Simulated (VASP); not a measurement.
# ThN (F-43m) in VASP: further runs

One crystal, ThN, is run at these levels: PBE; tasks: single point.

Program: VASP 6.6.1. These are calculated values, not measurements. Logs are shortened: lines on timing, memory, paths and dates and some standing lists are left out, and cuts for length are marked.

## (1) Starting point

The structure is cubic, space group F-43m (No. 216). The conventional cell has a = 5.740 Å, b = 5.740 Å, c = 5.740 Å, α = 90.00°, β = 90.00°, γ = 90.00°. Th (site symmetry -43m) has 4 N at 2.49 Å as nearest neighbours. Around N (site symmetry -43m) lie 4 Th at 2.49 Å.

The cell comes from a database or a generator and needn't be the stable form of this composition.

## (2) Single point, PBE

The input, INCAR:

```
PREC = Accurate
ENCUT = 520
EDIFF = 1E-6
ISMEAR = 0
SIGMA = 0.1
LREAL = F
LASPH = T
NELM = 100
ALGO = Normal
ISIF = 2
LWAVE = F
LCHARG = F
GGA = PE
NBANDS = 16
```

The input, KPOINTS:

```
regular mesh
0
Gamma
  6 6 6
```

The input, POSCAR:

```
ThN
1.0
    0.0000000000      2.8700114557      2.8700114557
    2.8700114557      0.0000000000      2.8700114557
    2.8700114557      2.8700114557      0.0000000000
Th N
1 1
Direct
    0.0000000000      0.0000000000      0.0000000000
    0.2500000000      0.2500000000      0.2500000000
```

Potentials or basis: VASP PAW PBE potentials, release 64 (Th, N).

Launch:

```console
$ cat potpaw_PBE.64/Th/POTCAR potpaw_PBE.64/N/POTCAR > POTCAR
$ mpirun -np 1 vasp_std > vasp.out
```

OUTCAR:

```text
PREC = Accurate
   ENCUT = 520
   EDIFF = 1E-6
   ISMEAR = 0
   LREAL = F
   LASPH = T
   NELM = 100
   ISIF = 2
   GGA = PE

 ion  position               nearest neighbor table
   1  0.000  0.000  0.000-   2 2.49   2 2.49   2 2.49   2 2.49
   2  0.250  0.250  0.250-   1 2.49   1 2.49   1 2.49   1 2.49

  LATTYP: Found a face centered cubic cell.
 ALAT       =     5.7400229114

  Lattice vectors:

 A1 = (   0.0000000000,   2.8700114557,   2.8700114557)
 A2 = (   2.8700114557,   0.0000000000,   2.8700114557)
 A3 = (   2.8700114557,   2.8700114557,   0.0000000000)

Analysis of symmetry for initial positions (statically):
=====================================================================
 Subroutine PRICEL returns:
 Original cell was already a primitive cell.

 Routine SETGRP: Setting up the symmetry group for a
 face centered cubic supercell.

 Subroutine GETGRP returns: Found 24 space group operations
 (whereof 24 operations were pure point group operations)
 out of a pool of 48 trial point group operations.

The static configuration has the point symmetry T_d .

Analysis of symmetry for dynamics (positions and initial velocities):
=====================================================================
 Subroutine PRICEL returns:
 Original cell was already a primitive cell.

 Routine SETGRP: Setting up the symmetry group for a
 face centered cubic supercell.

 Subroutine GETGRP returns: Found 24 space group operations
 (whereof 24 operations were pure point group operations)
 out of a pool of 48 trial point group operations.

The dynamic configuration has the point symmetry T_d .

 Subroutine INISYM returns: Found 24 space group operations
 (whereof 24 operations are pure point group operations),
 and found     1 'primitive' translations

----------------------------------------------------------------------------------------

                                     Primitive cell

  volume of cell :      47.2804

  direct lattice vectors                    reciprocal lattice vectors
     0.000000000  2.870011456  2.870011456    -0.174215332  0.174215332  0.174215332
     2.870011456  0.000000000  2.870011456     0.174215332 -0.174215332  0.174215332
     2.870011456  2.870011456  0.000000000     0.174215332  0.174215332 -0.174215332

  length of vectors
     4.058809125  4.058809125  4.058809125     0.301749807  0.301749807  0.301749807

  position of ions in fractional coordinates (direct lattice)
     0.000000000  0.000000000  0.000000000
     0.250000000  0.250000000  0.250000000

  ion indices of the primitive-cell ions
   primitive index   ion index
                 1           1
                 2           2

----------------------------------------------------------------------------------------

 KPOINTS: regular mesh

Automatic generation of k-mesh.
 Grid dimensions read from file:
 generate k-points for:    6    6    6

 Generating k-lattice:

  Cartesian coordinates                     Fractional coordinates (reciprocal lattice)
    -0.029035889  0.029035889  0.029035889     0.166666667  0.000000000  0.000000000
     0.029035889 -0.029035889  0.029035889     0.000000000  0.166666667  0.000000000
     0.029035889  0.029035889 -0.029035889     0.000000000  0.000000000  0.166666667

  Length of vectors
     0.050291635  0.050291635  0.050291635

  Shift w.r.t. Gamma in fractional coordinates (k-lattice)
     0.000000000  0.000000000  0.000000000

 Subroutine IBZKPT returns following result:
 ===========================================

 Found     16 irreducible k-points:

 Following reciprocal coordinates:
            Coordinates               Weight
  0.000000  0.000000  0.000000      1.000000
  0.166667  0.000000  0.000000      8.000000
  0.333333  0.000000  0.000000      8.000000
  0.500000  0.000000  0.000000      4.000000
  0.166667  0.166667  0.000000      6.000000
  0.333333  0.166667  0.000000     24.000000
[... 8 lines left out ...]
 -0.333333  0.333333  0.166667     24.000000
 -0.333333  0.500000  0.166667     12.000000
   k-points           NKPTS =     16   k-points in BZ     NKDIM =     16   number of bands    NBANDS=     16
   number of dos      NEDOS =    301   number of ions     NIONS =      2
   total plane-waves  NPLWV =  27000
   dimension x,y,z NGX =    30 NGY =   30 NGZ =   30
   dimension x,y,z NGXF=    60 NGYF=   60 NGZF=   60
   ions per type =               1   1
   NGX,Y,Z   is equivalent  to a cutoff of  12.29, 12.29, 12.29 a.u.
   NGXF,Y,Z  is equivalent  to a cutoff of  24.58, 24.58, 24.58 a.u.
 SYSTEM =  unknown system
   PREC   = accura    normal or accurate (medium, high low for compatibility)
   ISTART =      0    job   : 0-new  1-cont  2-samecut
   ICHARG =      2    charge: 1-file 2-atom 10-const
   ISPIN  =      1    spin polarized calculation?
   LNONCOLLINEAR =      F non collinear calculations
   LSORBIT =      F    spin-orbit coupling
   LASPH  =      T    aspherical Exc in radial PAW
   ENCUT  =  520.0 eV  38.22 Ry    6.18 a.u.   7.55  7.55  7.55*2*pi/ulx,y,z
   NELM   =    100;   NELMIN=  2; NELMDL= -5     # of ELM steps
   EDIFF  = 0.1E-05   stopping-criterion for ELM
   LREAL  =      F    real-space projection
   EDIFFG = 0.1E-04   stopping-criterion for IOM
   NSW    =      0    number of steps for IOM
   IBRION =     -1    ionic relax: 0-MD 1-quasi-New 2-CG
   NFREE  =      0    steps in history (QN), initial steepest desc. (CG)
   ISIF   =      2    stress and relaxation
   ISYM   =      2    0-nonsym 1-usesym 2-fastsym
   POTIM  = 0.5000    time-step for ionic-motion
   TEBEG  =    0.0;   TEEND  =   0.0 temperature during run
   PSTRESS=    0.0 pullay stress
   NELECT =      17.0000    total number of electrons
   NUPDOWN=      -1.0000    fix difference up-down
   EMIN   =  10.00;   EMAX   =-10.00  energy-range for DOS
   EFERMI =   0.00;   METHOD = LEGACY
   ISMEAR =     0;   SIGMA  =   0.10  broadening in eV -4-tet -1-fermi 0-gaus
   EFERMI_NEDOS =   21; number of points for ismear=-14 and -15
   IALGO  =     38    algorithm
   IMIX   =      4    mixing-type and parameters
     AMIX     =   0.40;   BMIX     =  1.00
     AMIX_MAG =   1.60;   BMIX_MAG =  1.00
  volume/ion in A,a.u.               =      23.64       159.53
  Fermi-wavevector in a.u.,A,eV,Ry     =   1.164119  2.199867 18.438260  1.355174
  Thomas-Fermi vector in A             =   2.300661
   LORBIT       =      0    0 simple, 1 ext, 2 COOP (PROOUT), +10 PAW based schemes
   GGA     = PE    functional components
   LHFCALC =     F    Hartree Fock is set to
   AEXX    =    0.0000 exact exchange contribution
   IVDW    =     0    specifies the selected vdW correction
   LEPSILON=     F    determine dielectric tensor
   LRPA    =     F    only Hartree local field effects (RPA)
 non-spin polarized calculation
 Gauss-broadening in eV      SIGMA  =   0.10
  energy-cutoff  :      520.00
  volume of cell :       47.28
 maximum number of plane-waves:      1303
   NGX = 15   NGY = 15   NGZ = 15

 number of electron      16.9999999 magnetization

 Free energy of the ion-electron system (eV)
  ---------------------------------------------------
  ext. energy  EPLUGINS =         0.00000000
  ---------------------------------------------------
  free energy    TOTEN  =       -18.10713251 eV

  energy without entropy =      -18.07858986  energy(sigma->0) =      -18.09286119

 E-fermi :   6.0275     XC(G=0):  -9.9829

 val. band max:        6.0266559810   @ k =  -0.3333   0.3333   0.1667
 cond. band min:       6.0391873578   @ k =  -0.3333   0.5000   0.1667
 fundamental gap:      0.0125313768
 Fermi energy:         6.0275159750

 k-point     1 :       0.0000    0.0000    0.0000
  band No.  band energies     occupation
      1     -33.7305      2.00000
      2     -11.3210      2.00000
      3     -11.3210      2.00000
      4     -11.3210      2.00000
      5      -7.9846      2.00000
      6       1.9369      2.00000
[... 8 lines left out ...]
     15       8.9507      0.00000
     16       8.9507      0.00000

 k-point     2 :       0.1667    0.0000    0.0000
  band No.  band energies     occupation
      1     -33.7170      2.00000
      2     -11.7785      2.00000
      3     -11.3591      2.00000
      4     -11.3591      2.00000
      5      -7.5701      2.00000
      6       1.8136      2.00000
[... 8 lines left out ...]
     15       8.8205      0.00000
     16       9.2732      0.00000

 k-point     3 :       0.3333    0.0000    0.0000
  band No.  band energies     occupation
      1     -33.6897      2.00000
      2     -12.4673      2.00000
      3     -11.4335      2.00000
      4     -11.4335      2.00000
      5      -7.0340      2.00000
      6       2.3256      2.00000
[... 8 lines left out ...]
     15       8.8361      0.00000
     16       9.5680      0.00000

 k-point     4 :       0.5000    0.0000    0.0000
  band No.  band energies     occupation
      1     -33.6759      2.00000
      2     -12.7502      2.00000
      3     -11.4699      2.00000
      4     -11.4699      2.00000
      5      -6.8588      2.00000
      6       2.4912      2.00000
[... 8 lines left out ...]
     15       8.8439      0.00000
     16       9.7684      0.00000
[... 172 lines left out ...]
 k-point    14 :       0.5000    0.3333    0.1667
  band No.  band energies     occupation
      1     -33.6715      2.00000
      2     -12.5749      2.00000
      3     -11.7780      2.00000
      4     -11.5657      2.00000
      5      -6.5920      2.00000
      6       1.8160      2.00000
[... 8 lines left out ...]
     15       8.9058      0.00000
     16       8.9777      0.00000

 k-point    15 :      -0.3333    0.3333    0.1667
  band No.  band energies     occupation
      1     -33.6623      2.00000
      2     -12.6601      2.00000
      3     -11.9001      2.00000
      4     -11.6220      2.00000
      5      -6.4176      2.00000
      6       2.2501      2.00000
[... 8 lines left out ...]
     15       8.8835      0.00000
     16       8.9984      0.00000

 k-point    16 :      -0.3333    0.5000    0.1667
  band No.  band energies     occupation
      1     -33.6578      2.00000
      2     -12.7188      2.00000
      3     -11.8657      2.00000
      4     -11.7133      2.00000
      5      -6.3477      2.00000
      6       1.8064      2.00000
[... 8 lines left out ...]
     15       8.8542      0.00000
     16       8.8947      0.00000

------------------------ aborting loop because EDIFF is reached ----------------------------------------

  FORCE on cell =-STRESS in cart. coord.  units (eV):
  Direction    XX          YY          ZZ          XY          YZ          ZX
  --------------------------------------------------------------------------------------
  -------------------------------------------------------------------------------------
  Total       -2.6917896     -2.6917896     -2.6917896      0.0000000      0.0000000      0.0000000
  in kB      -91.2159538    -91.2159538    -91.2159538      0.0000000      0.0000000      0.0000000
  external PRESSURE =     -91.2159538 kB  Pullay stress =       0.0000000 kB

 VOLUME and BASIS-vectors are now :
 -----------------------------------------------------------------------------
  energy-cutoff  :      520.00
  volume of cell :       47.28
      direct lattice vectors                 reciprocal lattice vectors
     0.000000000  2.870011456  2.870011456    -0.174215332  0.174215332  0.174215332
     2.870011456  0.000000000  2.870011456     0.174215332 -0.174215332  0.174215332
     2.870011456  2.870011456  0.000000000     0.174215332  0.174215332 -0.174215332

 POSITION                                       TOTAL-FORCE (eV/Angst)
 -----------------------------------------------------------------------------------
      0.00000      0.00000      0.00000         0.000000     -0.000000     -0.000000
      1.43501      1.43501      1.43501        -0.000000      0.000000      0.000000
 -----------------------------------------------------------------------------------
    total drift:                                0.000000      0.000000      0.000000

  FREE ENERGIE OF THE ION-ELECTRON SYSTEM (eV)
  ---------------------------------------------------
  free  energy   TOTEN  =       -18.1071325083 eV

  energy  without entropy=      -18.0785898639  energy(sigma->0) =      -18.09286119
```

Run time: 9.5 s. Hardware: 1 thread of AMD EPYC 9R45 (Zen 5), shared host; peak memory 0.15 GiB.

What came out:

```
Free energy            : -18.1071 eV
Pressure               : -9.1 GPa
Band gap on the k mesh : none (metal or under the smearing width)
```

Caveat: spin-orbit coupling is left out, which moves the levels of the heavy elements.

## (3) Single point, PBE

This run uses another cell than the first one, of 22.46 Å³/atom, 0.950 times its volume.

The input, INCAR:

```
SYSTEM = ThN
PREC = Accurate
ENCUT = 520
EDIFF = 1E-6
ISMEAR = 0
SIGMA = 0.1
LREAL = .False.
LASPH = .True.
NELM = 100
ALGO = Normal
ISIF = 2
LWAVE = .False.
LCHARG = .False.
GGA = PE
NBANDS = 16
```

The input, KPOINTS:

```
regular mesh
0
Gamma
  6 6 6
  0 0 0
```

The input, POSCAR:

```
ThN
1.0
    0.0000000000      2.8213577945      2.8213577945
    2.8213577945      0.0000000000      2.8213577945
    2.8213577945      2.8213577945      0.0000000000
Th N
1 1
Direct
    0.0000000000      0.0000000000      0.0000000000
    0.2500000000      0.2500000000      0.2500000000
```

Potentials or basis: VASP PAW PBE potentials, release 64 (Th, N).

Launch:

```console
$ cat potpaw_PBE.64/Th/POTCAR potpaw_PBE.64/N/POTCAR > POTCAR
$ mpirun -np 1 vasp_std > vasp.out
```

Wall time 9.8 s (1 thread of AMD EPYC 9R45 (Zen 5), shared host); peak memory 0.15 GiB.

The run converged. Its results:

- Free energy: -18.2087 eV
- Pressure: -4.6 GPa
- Band gap on the k mesh: none (metal or under the smearing width)

Levels at points of the mesh, in eV from the Fermi level:
| k point | band 7 | band 8 | band 9 | band 10 | band 11 | band 12 |
| --- | --- | --- | --- | --- | --- | --- |
| (0.00, 0.00, 0.00) | -4.33 | -4.33 | -1.89 | 1.76 | 1.76 | 1.76 |
| (0.50, 0.00, 0.00) | -3.73 | -3.07 | -0.06 | 1.46 | 1.60 | 1.60 |
| (0.50, 0.50, 0.00) | -2.34 | -2.34 | -0.06 | 0.95 | 2.00 | 2.34 |

Caveat: spin-orbit coupling is left out, which moves the levels of the heavy elements.
